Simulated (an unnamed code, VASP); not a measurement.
# Cross-check of TiSi between VASP and the unnamed code

Aim: how closely do two programs agree when they are given the same cell, functional and k mesh? The cell is generated by rule, not measured, and may not be a known phase. The cell is taken from a series of runs on this material, whose earlier steps may have relaxed, scaled, displaced or heated it; both programs get it as it stands.

Method: plane waves, with VASP 6.6.1 beside it; LDA, in the unnamed code.

The structure was built from a prototype and need not be the compound's stable phase.

### 1. Set-up

It takes space group P6_3/mmc (No. 194, hexagonal). The conventional cell has a = 4.304 Å, b = 4.304 Å, c = 4.862 Å, α = 90.00°, β = 90.00°, γ = 120.00°. Nearest to Ti lie 5 Si at 2.43 to 2.49 Å. Nearest to Si lie 5 Ti at 2.43 to 2.49 Å. Farther neighbours are not listed.

### 2. VASP: zone-centre phonons, LDA

Second derivatives magnify differences that forces hide, and they need a tight electronic threshold.

Lines of VASP's logs that name or quote its potential files are left out.

File INCAR:

```
SYSTEM = TiSi
PREC = Accurate
ENCUT = 500
EDIFF = 1E-08
NELM = 120
ISMEAR = 1
SIGMA = 0.15
LREAL = .FALSE.
ALGO = Normal
GGA = PW92
NBANDS = 22
LASPH = .TRUE.
LORBIT = 11
LWAVE = .FALSE.
LCHARG = .FALSE.
ISIF = 2
IBRION = 8
GGA_COMPAT = .FALSE.
```

File POSCAR:

```
TiSi
1.0
    4.3043016265      0.0000000000      0.0000000000
   -2.1521508133      3.7276345541      0.0000000000
    0.0000000000      0.0000000000      4.8619537280
Ti Si
2 2
Direct
    0.3333333333      0.6666666667      0.9375000000
    0.6666666667      0.3333333333      0.4375000000
    0.3333333333      0.6666666667      0.4375000000
    0.6666666667      0.3333333333      0.9375000000
```

File KPOINTS:

```
Automatic mesh
0
Gamma
12 12 8
0 0 0
```

The projector-augmented-wave data sets are Ti_sv and Si (LDA family, release 64).

Run with:

```
> export OMP_NUM_THREADS=3
> mpirun -np 1 vasp_std
```

Numbers of over 12 decimals in the logs are rounded to 6 here.

The log of the run:

```text
[banner, memory and clock lines left out]
running    1 mpi-ranks, on    1 nodes
 distrk:  each k-point on    1 cores,    1 groups
 distr:  one band on    1 cores,    1 groups
 Offloading initialized ...    1 GPUs detected
 POSCAR found type information on POSCAR TiSi
 POSCAR found :  2 types and       4 ions
|                                                                             |
|               ----> ADVICE to this user running VASP <----                  |
|                                                                             |
|     You enforced a specific xc type in the INCAR file but a different       |
|     [... a line on the potential file left out ...]
|     I HOPE YOU KNOW WHAT YOU ARE DOING!                                     |
|                                                                             |

 LDA part: xc-table for (Slater(with rela. corr.)+PW92), standard interpolation
 POSCAR, INCAR and KPOINTS ok, starting setup
 FFT: planning ... GRIDC
 FFT: planning ... GRID_SOFT
 FFT: planning ... GRID
 WAVECAR not read
 entering main loop
       N       E                     dE             d eps       ncg     rms          rms(c)
DAV:   1     0.322853922814E+03    0.32285E+03   -0.15584E+04  4188   0.150E+03
DAV:   2     0.480209692411E+01   -0.31805E+03   -0.30845E+03  4204   0.447E+02
DAV:   3    -0.308464000099E+02   -0.35648E+02   -0.34622E+02  7664   0.124E+02
DAV:   4    -0.338033180271E+02   -0.29569E+01   -0.29431E+01  5932   0.332E+01
DAV:   5    -0.340185724385E+02   -0.21525E+00   -0.21522E+00  6412   0.695E+00    0.162E+01
DAV:   6    -0.296059329738E+02    0.44126E+01   -0.37785E+01  5496   0.476E+01    0.568E+00
DAV:   7    -0.292721306487E+02    0.33380E+00   -0.50894E+00  5498   0.185E+01    0.361E+00
DAV:   8    -0.292406204579E+02    0.31510E-01   -0.39708E-01  6462   0.457E+00    0.723E-01
DAV:   9    -0.292387679721E+02    0.18525E-02   -0.47572E-02  5828   0.189E+00    0.359E-01
DAV:  10    -0.292395732337E+02   -0.80526E-03   -0.35031E-03  6382   0.504E-01    0.956E-02
DAV:  11    -0.292395836578E+02   -0.10424E-04   -0.70515E-04  6400   0.214E-01    0.573E-02
DAV:  12    -0.292395668238E+02    0.16834E-04   -0.15915E-04  5946   0.105E-01    0.873E-03
DAV:  13    -0.292395664310E+02    0.39279E-06   -0.49471E-06  6306   0.188E-02    0.300E-03
DAV:  14    -0.292395664851E+02   -0.54136E-07   -0.53263E-07  5236   0.534E-03    0.677E-04
DAV:  15    -0.292395664846E+02    0.54115E-09   -0.16617E-08  4292   0.116E-03
   1 F= -.29239566E+02 E0= -.29240206E+02  d E =0.191730E-02
 Linear response reoptimize wavefunctions to high precision
DAV:   1    -0.292395664866E+02   -0.20268E-08   -0.25431E-09  3888   0.469E-04
DAV:   2    -0.292395664867E+02   -0.46612E-10   -0.47069E-10  3416   0.191E-04
 Linear response DOF=            4
 Linear response progress:
  Degree of freedom:   1/  4
       N       E                     dE             d eps       ncg     rms          rms(c)
RMM:   1    -0.719321654165E+00   -0.71932E+00    0.18613E+01 16425   0.124E+02
RMM:   2    -0.674191018443E+00    0.45131E-01   -0.46053E-01 28338   0.469E+00    0.233E-01
RMM:   3    -0.670358243328E+00    0.38328E-02   -0.25616E-02 34215   0.119E+00    0.113E-01
RMM:   4    -0.671223267206E+00   -0.86502E-03   -0.15223E-02 39938   0.538E-01    0.340E-02
RMM:   5    -0.672610229389E+00   -0.13870E-02   -0.84777E-04 38366   0.179E-01    0.151E-02
RMM:   6    -0.673114235849E+00   -0.50401E-03   -0.45026E-04 40404   0.850E-02    0.532E-03
RMM:   7    -0.673178331985E+00   -0.64096E-04   -0.68576E-05 39452   0.380E-02    0.493E-03
RMM:   8    -0.673219794650E+00   -0.41463E-04   -0.40339E-05 39860   0.209E-02    0.256E-03
RMM:   9    -0.673311418989E+00   -0.91624E-04   -0.29552E-05 40879   0.121E-02    0.322E-04
RMM:  10    -0.673309396005E+00    0.20230E-05   -0.27426E-05 42905   0.707E-03    0.295E-04
RMM:  11    -0.673315308413E+00   -0.59124E-05   -0.17020E-05 41350   0.452E-03    0.170E-04
RMM:  12    -0.673319812955E+00   -0.45045E-05   -0.18593E-05 42042   0.316E-03    0.725E-05
RMM:  13    -0.673321231360E+00   -0.14184E-05   -0.14543E-05 42133   0.227E-03    0.462E-05
RMM:  14    -0.673322147110E+00   -0.91575E-06   -0.13506E-05 41707   0.175E-03    0.358E-05
RMM:  15    -0.673322177920E+00   -0.30810E-07   -0.10769E-05 42616   0.139E-03    0.476E-05
RMM:  16    -0.673322856289E+00   -0.67837E-06   -0.94076E-06 40349   0.116E-03    0.412E-05
 first order change of Fermi-energy  -0.22394E-04
 force on displaced ion       1 direction 1 :  -9.761   0.003   0.000
 Linear response progress:
  Degree of freedom:   2/  4
       N       E                     dE             d eps       ncg     rms          rms(c)
RMM:   1    -0.664732996706E+00   -0.66473E+00    0.22001E+01  5851   0.126E+02
RMM:   2    -0.627795382998E+00    0.36938E-01   -0.41275E-01  9763   0.422E+00    0.202E-01
RMM:   3    -0.625787281460E+00    0.20081E-02   -0.27466E-02 11602   0.111E+00    0.101E-01
RMM:   4    -0.626333160778E+00   -0.54588E-03   -0.19195E-02 13272   0.539E-01    0.374E-02
RMM:   5    -0.627249827520E+00   -0.91667E-03   -0.10579E-03 13504   0.161E-01    0.207E-02
RMM:   6    -0.627675235589E+00   -0.42541E-03   -0.37801E-04 12905   0.807E-02    0.138E-02
RMM:   7    -0.627809346249E+00   -0.13411E-03   -0.11418E-04 12604   0.443E-02    0.289E-03
RMM:   8    -0.627783576549E+00    0.25770E-04   -0.81438E-05 14593   0.256E-02    0.206E-03
RMM:   9    -0.627835751635E+00   -0.52175E-04   -0.61075E-05 13750   0.146E-02    0.429E-04
RMM:  10    -0.627838388377E+00   -0.26367E-05   -0.46963E-05 14927   0.985E-03    0.268E-04
RMM:  11    -0.627841636063E+00   -0.32477E-05   -0.39373E-05 13934   0.705E-03    0.146E-04
RMM:  12    -0.627842987508E+00   -0.13514E-05   -0.34823E-05 14389   0.544E-03    0.610E-05
RMM:  13    -0.627843244331E+00   -0.25682E-06   -0.29618E-05 14412   0.443E-03    0.819E-05
RMM:  14    -0.627843532433E+00   -0.28810E-06   -0.26421E-05 14966   0.376E-03    0.115E-04
RMM:  15    -0.627843511563E+00    0.20870E-07   -0.22978E-05 14127   0.329E-03    0.169E-04
RMM:  16    -0.627843701883E+00   -0.19032E-06   -0.20075E-05 14783   0.293E-03    0.195E-04
RMM:  17    -0.627844015625E+00   -0.31374E-06   -0.17920E-05 13848   0.266E-03    0.236E-04
RMM:  18    -0.627844193072E+00   -0.17745E-06   -0.17037E-05 14260   0.243E-03    0.273E-04
RMM:  19    -0.627844029419E+00    0.16365E-06   -0.14494E-05 13045   0.228E-03    0.348E-04
RMM:  20    -0.627844106541E+00   -0.77123E-07   -0.13316E-05 14626   0.207E-03    0.369E-04
RMM:  21    -0.627844217998E+00   -0.11146E-06   -0.12406E-05 14957   0.192E-03    0.387E-04
RMM:  22    -0.627844462790E+00   -0.24479E-06   -0.10766E-05 13767   0.180E-03    0.410E-04
 first order change of Fermi-energy   0.14207E-02
 force on displaced ion       1 direction 3 :   0.000  -0.000 -13.672
 Linear response progress:
  Degree of freedom:   3/  4
       N       E                     dE             d eps       ncg     rms          rms(c)
RMM:   1    -0.247771497279E-01   -0.24777E-01   -0.20170E-02 29307   0.145E+00
RMM:   2    -0.207164910861E-01    0.40607E-02   -0.50329E-03 33906   0.348E-01    0.118E-01
RMM:   3    -0.208246845857E-01   -0.10819E-03   -0.10302E-03 35705   0.160E-01    0.549E-02
RMM:   4    -0.210958399140E-01   -0.27116E-03   -0.37849E-04 37167   0.932E-02    0.144E-02
RMM:   5    -0.211120897806E-01   -0.16250E-04   -0.84987E-05 38996   0.398E-02    0.541E-03
RMM:   6    -0.211450862467E-01   -0.32996E-04   -0.15960E-05 39748   0.176E-02    0.194E-03
RMM:   7    -0.211431851619E-01    0.19011E-05   -0.20585E-06 41030   0.891E-03    0.814E-04
RMM:   8    -0.211442383712E-01   -0.10532E-05   -0.18718E-06 40702   0.485E-03    0.616E-04
RMM:   9    -0.211458224814E-01   -0.15841E-05    0.56429E-07 41306   0.277E-03    0.221E-04
RMM:  10    -0.211458500538E-01   -0.27572E-07    0.30103E-07 42106   0.167E-03    0.792E-05
RMM:  11    -0.211456880749E-01    0.16198E-06    0.35163E-07 42846   0.989E-04    0.593E-05
RMM:  12    -0.211458206597E-01   -0.13258E-06    0.61479E-09 41692   0.645E-04    0.160E-05
RMM:  13    -0.211458096665E-01    0.10993E-07    0.21027E-07 42756   0.406E-04    0.145E-05
RMM:  14    -0.211458575253E-01   -0.47859E-07    0.37715E-08 42212   0.274E-04    0.737E-06
RMM:  15    -0.211459029572E-01   -0.45432E-07    0.10550E-07 41468   0.193E-04    0.102E-05
RMM:  16    -0.211458706626E-01    0.32295E-07    0.23670E-08 39925   0.139E-04    0.118E-05
RMM:  17    -0.211458895189E-01   -0.18856E-07    0.31104E-08 41650   0.988E-05    0.555E-06
RMM:  18    -0.211458958671E-01   -0.63481E-08   -0.91343E-09 42630   0.727E-05    0.410E-06
 first order change of Fermi-energy  -0.83715E-04
 force on displaced ion       3 direction 1 :  -8.939  -0.005   0.000
 Linear response progress:
  Degree of freedom:   4/  4
       N       E                     dE             d eps       ncg     rms          rms(c)
RMM:   1    -0.282543629240E-01   -0.28254E-01   -0.54374E-03  9432   0.192E+00
RMM:   2    -0.235412711440E-01    0.47131E-02   -0.84388E-03 11662   0.395E-01    0.737E-02
RMM:   3    -0.237324975620E-01   -0.19123E-03   -0.14545E-03 11917   0.165E-01    0.439E-02
RMM:   4    -0.240363553805E-01   -0.30386E-03   -0.53233E-04 12158   0.103E-01    0.117E-02
RMM:   5    -0.240265792818E-01    0.97761E-05   -0.12952E-04 12785   0.470E-02    0.117E-02
RMM:   6    -0.240414456979E-01   -0.14866E-04   -0.43780E-05 12252   0.272E-02    0.513E-03
RMM:   7    -0.240886896781E-01   -0.47244E-04   -0.19996E-05 13431   0.164E-02    0.169E-03
RMM:   8    -0.240748109579E-01    0.13879E-04   -0.45134E-06 13850   0.799E-03    0.509E-04
RMM:   9    -0.240753019576E-01   -0.49100E-06   -0.27081E-06 14630   0.426E-03    0.281E-04
RMM:  10    -0.240752369220E-01    0.65036E-07    0.86388E-07 14321   0.238E-03    0.196E-04
RMM:  11    -0.240764294469E-01   -0.11925E-05   -0.32660E-06 13785   0.164E-03    0.805E-05
RMM:  12    -0.240764328640E-01   -0.34171E-08    0.45780E-09 14658   0.106E-03    0.452E-05
 first order change of Fermi-energy  -0.16689E-02
 force on displaced ion       3 direction 3 :  -0.000  -0.000 -13.401
 Linear response finished
```

From OUTCAR (step 2):

```text
ion  position               nearest neighbor table
   1  0.333  0.667  0.938-   3 2.43   3 2.43   4 2.49   4 2.49   4 2.49
   2  0.667  0.333  0.438-   4 2.43   4 2.43   3 2.49   3 2.49   3 2.49
   3  0.333  0.667  0.438-   1 2.43   1 2.43   2 2.49   2 2.49   2 2.49
   4  0.667  0.333  0.938-   2 2.43   2 2.43   1 2.49   1 2.49   1 2.49

  LATTYP: Found a hexagonal cell.
 ALAT       =     4.3043016265
 C/A-ratio  =     1.1295569293

 Subroutine GETGRP returns: Found 24 space group operations
 (whereof  6 operations were pure point group operations)

The static configuration has the point symmetry C_3v.
 The point group associated with its full space group is D_6h.

 Found     95 irreducible k-points:

   k-points           NKPTS =     95   k-points in BZ     NKDIM =     95   number of bands    NBANDS=     22

   dimension x,y,z NGX =    32 NGY =   32 NGZ =   36
   dimension x,y,z NGXF=    64 NGYF=   64 NGZF=   72

   ENCUT  =  500.0 eV  36.75 Ry    6.06 a.u.   7.85  7.85  8.86*2*pi/ulx,y,z

   NELECT =      32.0000    total number of electrons

 k-points in reciprocal lattice and weights: Automatic mesh
   0.00000000  0.00000000  0.00000000       0.001
   0.08333333  0.00000000  0.00000000       0.005
   0.16666667  0.00000000  0.00000000       0.005
   0.25000000  0.00000000  0.00000000       0.005
   0.33333333  0.00000000  0.00000000       0.005
   0.41666667  0.00000000  0.00000000       0.005
   0.50000000  0.00000000  0.00000000       0.003
   0.08333333  0.08333333  0.00000000       0.005
   0.16666667  0.08333333  0.00000000       0.010
[...]
0.33333333  0.25000000  0.50000000       0.010
   0.33333333  0.33333333  0.50000000       0.002

 average (electrostatic) potential at core
       1 -74.7428       2 -74.7428       3 -83.8472       4 -83.8472

  Total        0.0241492      0.0241492      0.0743445     -0.0000000      0.0000000      0.0000000
  in kB        0.4959824      0.4959824      1.5269075     -0.0000000      0.0000000      0.0000000
  external PRESSURE =       0.8396241 kB  Pullay stress =       0.0000000 kB

  energy-cutoff  :      500.00
  volume of cell :       78.01
      direct lattice vectors                 reciprocal lattice vectors
     4.304301627  0.000000000  0.000000000     0.232325726  0.134133320 -0.000000000
    -2.152150813  3.727634554  0.000000000     0.000000000  0.268266641  0.000000000
     0.000000000  0.000000000  4.861953728     0.000000000 -0.000000000  0.205678634

 POSITION                                       TOTAL-FORCE (eV/Angst)
 -----------------------------------------------------------------------------------
     -0.00000      2.48509      4.55808         0.000000     -0.000000     -0.000000
      2.15215      1.24254      2.12710        -0.000000     -0.000000     -0.000000
     -0.00000      2.48509      2.12710        -0.000000      0.000000      0.000000
      2.15215      1.24254      4.55808        -0.000000      0.000000      0.000000
 -----------------------------------------------------------------------------------
    total drift:                               -0.000000      0.000000      0.000000

 Eigenvectors and eigenvalues of the dynamical matrix
 ----------------------------------------------------

   1 f  =   13.622149 THz    85.590484 2PiTHz  454.385970 cm-1    56.336655 meV
             X         Y         Z           dx          dy          dz
     -0.000000  2.485090  4.558082     0.000000   -0.000000    0.424964
      2.152151  1.242545  2.127105     0.000000   -0.000000   -0.424964
     -0.000000  2.485090  2.127105    -0.000000    0.000000   -0.565160
      2.152151  1.242545  4.558082    -0.000000    0.000000    0.565160

   2 f  =   13.257740 THz    83.300838 2PiTHz  442.230608 cm-1    54.829583 meV
             X         Y         Z           dx          dy          dz
     -0.000000  2.485090  4.558082     0.000000    0.000000    0.430715
      2.152151  1.242545  2.127105     0.000000    0.000000    0.430715
     -0.000000  2.485090  2.127105    -0.000000   -0.000000   -0.560789
      2.152151  1.242545  4.558082    -0.000000   -0.000000   -0.560789

   3 f  =   11.067622 THz    69.539917 2PiTHz  369.176117 cm-1    45.771984 meV
             X         Y         Z           dx          dy          dz
     -0.000000  2.485090  4.558082    -0.303186    0.305143    0.000000
      2.152151  1.242545  2.127105    -0.303186    0.305143    0.000000
     -0.000000  2.485090  2.127105     0.395562   -0.398116   -0.000000
      2.152151  1.242545  4.558082     0.395562   -0.398116    0.000000

   4 f  =   11.067622 THz    69.539917 2PiTHz  369.176117 cm-1    45.771984 meV
             X         Y         Z           dx          dy          dz
     -0.000000  2.485090  4.558082     0.305143    0.303186   -0.000000
      2.152151  1.242545  2.127105     0.305143    0.303186    0.000000
     -0.000000  2.485090  2.127105    -0.398116   -0.395562    0.000000
      2.152151  1.242545  4.558082    -0.398116   -0.395562    0.000000

   5 f  =   10.355075 THz    65.062854 2PiTHz  345.408115 cm-1    42.825129 meV
             X         Y         Z           dx          dy          dz
     -0.000000  2.485090  4.558082     0.295923   -0.297833    0.000000
      2.152151  1.242545  2.127105    -0.295923    0.297833   -0.000000
     -0.000000  2.485090  2.127105     0.401025   -0.403613    0.000000
      2.152151  1.242545  4.558082    -0.401025    0.403613   -0.000000

   6 f  =   10.355075 THz    65.062854 2PiTHz  345.408115 cm-1    42.825129 meV
             X         Y         Z           dx          dy          dz
     -0.000000  2.485090  4.558082     0.297833    0.295923   -0.000000
      2.152151  1.242545  2.127105    -0.297833   -0.295923    0.000000
     -0.000000  2.485090  2.127105     0.403613    0.401025    0.000000
      2.152151  1.242545  4.558082    -0.403613   -0.401025    0.000000

   7 f  =    5.050943 THz    31.736010 2PiTHz  168.481318 cm-1    20.889012 meV
             X         Y         Z           dx          dy          dz
     -0.000000  2.485090  4.558082     0.401033   -0.403606   -0.000000
      2.152151  1.242545  2.127105    -0.401033    0.403606    0.000000
     -0.000000  2.485090  2.127105    -0.295929    0.297827    0.000000
      2.152151  1.242545  4.558082     0.295929   -0.297827    0.000000

   8 f  =    5.050943 THz    31.736010 2PiTHz  168.481318 cm-1    20.889012 meV
             X         Y         Z           dx          dy          dz
     -0.000000  2.485090  4.558082    -0.403606   -0.401033   -0.000000
      2.152151  1.242545  2.127105     0.403606    0.401033    0.000000
     -0.000000  2.485090  2.127105     0.297827    0.295929   -0.000000
      2.152151  1.242545  4.558082    -0.297827   -0.295929    0.000000

   9 f  =    3.390152 THz    21.300951 2PiTHz  113.083287 cm-1    14.020534 meV
             X         Y         Z           dx          dy          dz
     -0.000000  2.485090  4.558082    -0.000000   -0.000000   -0.565160
      2.152151  1.242545  2.127105    -0.000000   -0.000000    0.565160
     -0.000000  2.485090  2.127105    -0.000000   -0.000000   -0.424964
      2.152151  1.242545  4.558082     0.000000    0.000000    0.424964

  10 f/i=    0.004103 THz     0.025780 2PiTHz    0.136861 cm-1     0.016969 meV
             X         Y         Z           dx          dy          dz
     -0.000000  2.485090  4.558082    -0.431935    0.358327   -0.000000
      2.152151  1.242545  2.127105    -0.431935    0.358327   -0.000000
     -0.000000  2.485090  2.127105    -0.331064    0.274646   -0.000000
      2.152151  1.242545  4.558082    -0.331064    0.274646   -0.000000

  11 f/i=    0.004103 THz     0.025780 2PiTHz    0.136861 cm-1     0.016969 meV
             X         Y         Z           dx          dy          dz
     -0.000000  2.485090  4.558082    -0.358327   -0.431935    0.000000
      2.152151  1.242545  2.127105    -0.358327   -0.431935    0.000000
     -0.000000  2.485090  2.127105    -0.274646   -0.331064    0.000000
      2.152151  1.242545  4.558082    -0.274646   -0.331064    0.000000

  12 f/i=    0.018139 THz     0.113973 2PiTHz    0.605066 cm-1     0.075019 meV
             X         Y         Z           dx          dy          dz
     -0.000000  2.485090  4.558082     0.000000   -0.000000   -0.560789
      2.152151  1.242545  2.127105     0.000000   -0.000000   -0.560789
     -0.000000  2.485090  2.127105     0.000000   -0.000000   -0.430715
      2.152151  1.242545  4.558082     0.000000   -0.000000   -0.430715

 ELASTIC MODULI CONTR FROM IONIC RELAXATION (kBar)
 Direction    XX          YY          ZZ          XY          YZ          ZX
 --------------------------------------------------------------------------------
 XX        -643.3567    643.3567      0.0000      0.0000     -0.0000     -0.0000
 YY         643.3567   -643.3567     -0.0000      0.0000      0.0000      0.0000
 ZZ           0.0000     -0.0000     -0.0000     -0.0000      0.0000      0.0000
 XY           0.0000      0.0000     -0.0000   -643.3567     -0.0000     -0.0000
 YZ          -0.0000      0.0000      0.0000     -0.0000     -0.0000     -0.0000
 ZX          -0.0000      0.0000      0.0000     -0.0000     -0.0000     -0.0000
 --------------------------------------------------------------------------------
```

Energies printed during the response cycles are not total energies of the cell.

(Continued in part 2 of 2.)

[Lines on the potential files, build, host, timing and source positions are cut from VASP's logs without a mark.]

[Logs are printed without paths, hosts, clocks, repeated set-up lines and the standing remarks that a program may print on its own settings, such as how far it seeks lower states.]

[Hosts, paths, dates, database ids (printed as entryN), source tags and the programs' standing remarks are cut or masked in the printed files.]

[VASP runs that did not converge can be left out without a line of their own.]
